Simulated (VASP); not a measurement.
HoO:

```
Ho O
1.0
     2.75747    0.00000    0.00000
     0.00000    2.75747    0.00000
     0.00000    0.00000    2.75747
Ho O
1 1
Direct
  0.00000 0.00000 0.00000
  0.50000 0.50000 0.50000
```

The cell comes from a database or a generator and needn't be the stable form of this composition.

Base run:

```yaml
Program: VASP 6.6.1
Functional: PBE
Potentials_or_basis: VASP PAW PBE potentials, release 64 (Ho, O)
Cutoff: 520 eV
k_mesh: 7 × 7 × 7
Occupations: gaussian, width 0.05 eV
Spin: collinear spin, ferromagnetic start
Starting_moments: "[4.0, 0.0] μB"
Hubbard_terms: Ho f U = 4 eV
```

Its results: pressure 55.9 GPa; site moments Ho +3.14; O -0.00 μB.

The run is repeated on the same cell with these changes: further incar settings from ALGO = Normal; EDIFF = 1e-07; NBANDS = 24 to ALGO = Normal; EDIFF = 1e-06; fixed moment from none to 4 μB. What comes out?

Pressure 54.7 GPa; site moments Ho +3.79; O +0.01 μB.

Caveats: the magnetic or orbital state may not be the lowest; the pressure on the cell as given is tens of GPa; the total moment is fixed, so each spin has its own Fermi level (some runs).

Of two timed runs behind this (PBE+U single point; inputs of 2 atoms), the shorter took 25 s of wall time and the longer 34 s, on one MPI rank of AMD EPYC 9R45 (Zen 5). Launch command: `mpirun -np 1 vasp_std > vasp.out`. The hosts were shared with other jobs, which can slow a run.
